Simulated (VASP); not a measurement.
All values below come from LDA (Ceperley-Alder, Perdew-Zunger), VASP's LDA PAW potentials (set 64) (plane waves; VASP).

VASP ran on this input.

File KPOINTS:
```
kpoints
0
gamma
9 9 6
```

### INCAR
```
ALGO = Normal
EDIFF = 1E-6
EDIFFG = -0.01
ENCUT = 620
IBRION = 2
ISIF = 3
ISMEAR = 0
LASPH = T
LATTICE_CONSTRAINTS = .FALSE. .FALSE. .TRUE.
LCHARG = F
LREAL = F
LWAVE = F
NELM = 100
NSW = 30
PREC = Accurate
SIGMA = 0.05
SYSTEM = C
```

File POSCAR:
```
C
1
    2.5504562006     0.0000000000     0.0000000000
    0.0000000000     2.5004472555     0.0000000000
    0.0000000000     0.0000000000     3.5072073766
C
4
Direct
  0.0000000000   0.0000000000   0.0000000000
  0.5000000000   0.0000000000   0.2500000000
  0.5000000000   0.5000000000   0.5000000000
  0.0000000000   0.5000000000   0.7500000000
```

POTCAR, in this order: C (LDA.64 set). Program: vasp_std.

Output of the run:

File OSZICAR:
```
       N       E                     dE             d eps       ncg     rms          rms(c)
DAV:   1     0.340130910454E+02    0.34013E+02   -0.98612E+03  2400   0.151E+03
DAV:   2    -0.396195056190E+02   -0.73633E+02   -0.67566E+02  3472   0.230E+02
DAV:   3    -0.421142200678E+02   -0.24947E+01   -0.24787E+01  3120   0.404E+01
DAV:   4    -0.421384685154E+02   -0.24248E-01   -0.24181E-01  3004   0.444E+00
DAV:   5    -0.421389521954E+02   -0.48368E-03   -0.48354E-03  3028   0.559E-01    0.815E+00
DAV:   6    -0.409048078721E+02    0.12341E+01   -0.86365E-01  2684   0.732E+00    0.473E+00
DAV:   7    -0.404745680271E+02    0.43024E+00   -0.97553E-01  2744   0.788E+00    0.103E+00
DAV:   8    -0.404739229829E+02    0.64504E-03   -0.18349E-02  3000   0.118E+00    0.444E-02
DAV:   9    -0.404739110720E+02    0.11911E-04   -0.24109E-04  2892   0.138E-01    0.245E-02
DAV:  10    -0.404739157227E+02   -0.46507E-05   -0.74623E-06  3004   0.245E-02    0.373E-03
DAV:  11    -0.404739153129E+02    0.40982E-06   -0.10189E-06  2132   0.859E-03
   1 F= -.40473915E+02 E0= -.40473915E+02  d E =-.404739E+02
       N       E                     dE             d eps       ncg     rms          rms(c)
DAV:   1    -0.404739956091E+02   -0.79886E-04   -0.23761E-01  2660   0.480E+00    0.199E-01
DAV:   2    -0.404737625592E+02    0.23305E-03   -0.38722E-03  3008   0.573E-01    0.122E-01
DAV:   3    -0.404735198944E+02    0.24266E-03   -0.50617E-04  2796   0.189E-01    0.151E-02
DAV:   4    -0.404735194818E+02    0.41256E-06   -0.11694E-05  2992   0.321E-02    0.108E-02
DAV:   5    -0.404735187889E+02    0.69288E-06   -0.48296E-07  1808   0.750E-03
   2 F= -.40473519E+02 E0= -.40473519E+02  d E =0.396524E-03
       N       E                     dE             d eps       ncg     rms          rms(c)
DAV:   1    -0.404756121495E+02   -0.20927E-02   -0.66092E-02  2648   0.255E+00    0.106E-01
DAV:   2    -0.404755452093E+02    0.66940E-04   -0.10791E-03  2996   0.303E-01    0.643E-02
DAV:   3    -0.404754779081E+02    0.67301E-04   -0.13806E-04  2776   0.991E-02    0.781E-03
DAV:   4    -0.404754778244E+02    0.83700E-07   -0.33466E-06  2872   0.172E-02
   3 F= -.40475478E+02 E0= -.40475478E+02  d E =-.156251E-02
       N       E                     dE             d eps       ncg     rms          rms(c)
DAV:   1    -0.404752195326E+02    0.25838E-03   -0.53706E-02  2644   0.223E+00    0.601E-02
DAV:   2    -0.404752340089E+02   -0.14476E-04   -0.74831E-04  2948   0.252E-01    0.381E-02
DAV:   3    -0.404752073024E+02    0.26707E-04   -0.62610E-05  2760   0.744E-02    0.484E-03
DAV:   4    -0.404752073358E+02   -0.33413E-07   -0.35630E-06  2740   0.176E-02
   4 F= -.40475207E+02 E0= -.40475207E+02  d E =0.270489E-03
       N       E                     dE             d eps       ncg     rms          rms(c)
DAV:   1    -0.404756283238E+02   -0.42102E-03   -0.21292E-02  2616   0.141E+00    0.382E-02
DAV:   2    -0.404756334013E+02   -0.50774E-05   -0.29631E-04  2972   0.159E-01    0.240E-02
DAV:   3    -0.404756227153E+02    0.10686E-04   -0.24784E-05  2736   0.469E-02    0.298E-03
DAV:   4    -0.404756227363E+02   -0.20996E-07   -0.13812E-06  2100   0.111E-02
   5 F= -.40475623E+02 E0= -.40475623E+02  d E =-.144912E-03
```

OUTCAR:
```
------------------------ aborting loop because EDIFF is reached ----------------------------------------
  FORCE on cell =-STRESS in cart. coord.  units (eV):
  Direction    XX          YY          ZZ          XY          YZ          ZX
  --------------------------------------------------------------------------------------
  Total       -3.2762550     -0.1662377     -0.0066492      0.0000000      0.0000000      0.0000000
  in kB     -233.6017959    -11.8529939     -0.4740970      0.0000000      0.0000000      0.0000000
  external PRESSURE =     -81.9762956 kB  Pullay stress =       0.0000000 kB
  volume of cell :       22.47
      direct lattice vectors                 reciprocal lattice vectors
     2.550456201  0.000000000  0.000000000     0.392086718  0.000000000  0.000000000
     0.000000000  2.500447256  0.000000000     0.000000000  0.399928452  0.000000000
     0.000000000  0.000000000  3.523518286     0.000000000  0.000000000  0.283807240
 POSITION                                       TOTAL-FORCE (eV/Angst)
 -----------------------------------------------------------------------------------
      0.00000      0.00000      0.00091         0.000000      0.000000     -0.000083
      1.27523      0.00000      0.87997        -0.000000     -0.000000      0.000083
      1.27523      1.25022      1.76267         0.000000      0.000000     -0.000083
      0.00000      1.25022      2.64173        -0.000000      0.000000      0.000083
 -----------------------------------------------------------------------------------
    total drift:                                0.000000      0.000000     -0.000000
  FREE ENERGIE OF THE ION-ELECTRON SYSTEM (eV)
  ---------------------------------------------------
  free  energy   TOTEN  =       -40.4756227363 eV

  energy  without entropy=      -40.4756227363  energy(sigma->0) =      -40.47562274

 reached required accuracy - stopping structural energy minimisation
```
(Selected blocks of OUTCAR.)

**CONTCAR**
```
C
   1.00000000000000
     2.5504562005999998    0.0000000000000000    0.0000000000000000
     0.0000000000000000    2.5004472555000001    0.0000000000000000
     0.0000000000000000    0.0000000000000000    3.5235182859225662
  C
     4
Direct
     0.0000000000000000    0.0000000000000000    0.0002585699455500
     0.5000000000000000    0.0000000000000000    0.2497414300544499
     0.5000000000000000    0.5000000000000000    0.5002585699455501
     0.0000000000000000    0.5000000000000000    0.7497414300544499
```

### OUTCAR
```
 val. band max:        9.9895042918   @ k =   0.0000   0.0000   0.0000

 cond. band min:      13.7660718014   @ k =   0.0000   0.0000   0.1667


 Fermi energy:        10.2649984567

 k-point     1 :       0.0000    0.0000    0.0000
  band No.  band energies     occupation
      1     -11.5844      2.00000
      2      -2.7790      2.00000
      3      -2.5673      2.00000
      4       3.1749      2.00000
      5       3.5912      2.00000
      6       9.7729      2.00000
      7       9.8216      2.00000
      8       9.9895      2.00000
      9      13.9853      0.00000
     10      14.7846      0.00000
     11      15.2130      0.00000
     12      15.3052      0.00000

 k-point     2 :       0.1111    0.0000    0.0000
  band No.  band energies     occupation
      1     -11.3620      2.00000
      2      -2.7237      2.00000
      3      -2.3695      2.00000
      4       2.1818      2.00000
      5       3.7753      2.00000
      6       8.6400      2.00000
      7       9.0405      2.00000
      8       9.6713      2.00000
      9      14.9594      0.00000
     10      15.4843      0.00000
     11      15.9942      0.00000
     12      16.0066      0.00000

 k-point     3 :       0.2222    0.0000    0.0000
  band No.  band energies     occupation
      1     -10.6983      2.00000
      2      -2.9126      2.00000
      3      -1.7784      2.00000
      4       0.6060      2.00000
      5       4.3129      2.00000
      6       6.4816      2.00000
      7       7.1082      2.00000
      8       9.2034      2.00000
      9      15.4747      0.00000
     10      16.6605      0.00000
     11      17.5885      0.00000
     12      17.7146      0.00000

 k-point     4 :       0.3333    0.0000    0.0000
  band No.  band energies     occupation
      1      -9.6041      2.00000
      2      -4.2841      2.00000
      3      -0.8002      2.00000
      4       0.4507      2.00000
      5       4.2623      2.00000
      6       5.0223      2.00000
...
```

The compound is C in the diamond structure. This cell is a film held at an in-plane strain of +2 % and +0 %. Symmetry was kept, so distortions that lower it aren't found.
